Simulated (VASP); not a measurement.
A VASP 6.6.1 relaxation on YSb

INCAR

```
LREAL = .FALSE.
PREC = Accurate
LASPH = .TRUE.
GGA = PE
AMIX = 0.2
EDIFFG = -5E-3
EDIFF = 1E-7
NSW = 40
NBANDS = 15
ENCUT = 600
POTIM = 0.2
NELM = 120
LWAVE = .FALSE.
LCHARG = .FALSE.
BMIX = 0.0001
ISIF = 3
ISMEAR = -1
SIGMA = 0.02
IBRION = 1
```

KPOINTS

```
KPOINTS created by Atomic Simulation Environment
0
Gamma
6 6 6
0 0 0
```

POSCAR

```
Y  Sb
 1.0000000000000000
     0.0000000000000000    3.7127086410999999    3.7127086410999999
     3.7127086410999999    0.0000000000000000    3.7127086410999999
     3.7127086410999999    3.7127086410999999    0.0000000000000000
 Y   Sb
   1   1
Cartesian
  0.0000000000000000  0.0000000000000000  0.0000000000000000
  1.8563543205499999  1.8563543205499999  1.8563543205499999
```

The recommended PBE PAW datasets give the neutral cell 16 valence electrons.

Command

```
mpirun -np 1 vasp_std
```

Problem. Predict the outcome of this run.

Solution. It converged. Results: relaxed cell vector lengths 4.918, 4.918, 4.918 Å; relaxed cell volume 84.10 Å³.

OSZICAR

```
N       E                     dE             d eps       ncg     rms          rms(c)
DAV:   1     0.553424616488E+02    0.55342E+02   -0.71016E+03   480   0.999E+02
DAV:   2    -0.861449948229E+01   -0.63957E+02   -0.58726E+02   599   0.182E+02
DAV:   3    -0.127462854164E+02   -0.41318E+01   -0.40656E+01   752   0.348E+01
DAV:   4    -0.129642625447E+02   -0.21798E+00   -0.21769E+00   659   0.761E+00
DAV:   5    -0.129675175200E+02   -0.32550E-02   -0.32548E-02   682   0.975E-01    0.158E+01
DAV:   6    -0.118209025616E+02    0.11466E+01   -0.99746E-01   557   0.447E+00    0.152E+01
DAV:   7    -0.114905892405E+02    0.33031E+00   -0.15588E+00   635   0.554E+00    0.115E+01
DAV:   8    -0.117087266464E+02   -0.21814E+00   -0.94290E-01   536   0.473E+00    0.259E+00
DAV:   9    -0.114908803071E+02    0.21785E+00   -0.45454E-01   494   0.351E+00    0.124E-01
DAV:  10    -0.114979130033E+02   -0.70327E-02   -0.68733E-02   662   0.121E+00    0.342E-01
...
       N       E                     dE             d eps       ncg     rms          rms(c)
DAV:   1    -0.118305400556E+02   -0.15075E-03   -0.24171E-03   802   0.312E-01    0.768E-02
DAV:   2    -0.118304699550E+02    0.70101E-04   -0.19252E-04   640   0.889E-02    0.560E-02
DAV:   3    -0.118304018909E+02    0.68064E-04   -0.32124E-04   801   0.925E-02    0.477E-02
DAV:   4    -0.118304077413E+02   -0.58504E-05   -0.32480E-05   683   0.391E-02    0.213E-02
DAV:   5    -0.118304073237E+02    0.41767E-06   -0.20446E-05   912   0.207E-02    0.100E-02
DAV:   6    -0.118304087471E+02   -0.14235E-05   -0.17674E-06   720   0.689E-03    0.713E-03
DAV:   7    -0.118304103305E+02   -0.15834E-05   -0.16581E-06   832   0.431E-03    0.280E-03
DAV:   8    -0.118304103347E+02   -0.41821E-08   -0.44728E-08   296   0.121E-03
   5 F= -.11830410E+02 E0= -.11830410E+02  d E =-.209984E-04
```

Standard output (part)

```
POSCAR found type information on POSCAR Y Sb
 POSCAR found :  2 types and       2 ions
 LDA part: xc-table for (Slater+PW92), standard interpolation
 POSCAR, INCAR and KPOINTS ok, starting setup
 WAVECAR not read
 entering main loop
 BRION: g(F)=  0.383E-51 g(S)=  0.292E+00
 bond charge predicted
 BRION: g(F)=  0.891E-49 g(S)=  0.972E-01 retain N=  1 mean eig= 2.27
 eig:   2.268
 bond charge predicted
 BRION: g(F)=  0.118E-49 g(S)=  0.429E-02 retain N=  1 mean eig= 1.89
 eig:   1.887
 bond charge predicted
 BRION: g(F)=  0.576E-49 g(S)=  0.150E-04 retain N=  1 mean eig= 1.78
 eig:   1.781
 bond charge predicted
 BRION: g(F)=  0.546E-50 g(S)=  0.101E-05 retain N=  1 mean eig= 2.41
 eig:   2.405
 reached required accuracy - stopping structural energy minimisation
```

| ionic step | ΔE (meV/atom) | volume (Å³) | largest force (eV/Å) | pressure (GPa) | electronic steps |
| --- | --- | --- | --- | --- | --- |
| 1 | 0.0 | 102.35 | 0.000 | -4.97 | 22 |
| 2 | -118.1 | 93.22 | 0.000 | -3.15 | 16 |
| 3 | -165.2 | 82.45 | 0.000 | 0.75 | 15 |
| 4 | -167.1 | 84.20 | 0.000 | -0.04 | 12 |
| 5 | -167.1 | 84.10 | 0.000 | -0.01 | 8 |

 The volume moved far on the plane waves of the start cell, so a restart from CONTCAR is due.

On sound settings the PBE relaxation ends at 84.06 Å³.

Timing: the VASP run behind this (2 atoms in its input) took 3.7 min of wall time on one MPI rank of Intel Xeon Platinum 8488C. The host was shared with other jobs, which can slow a run.
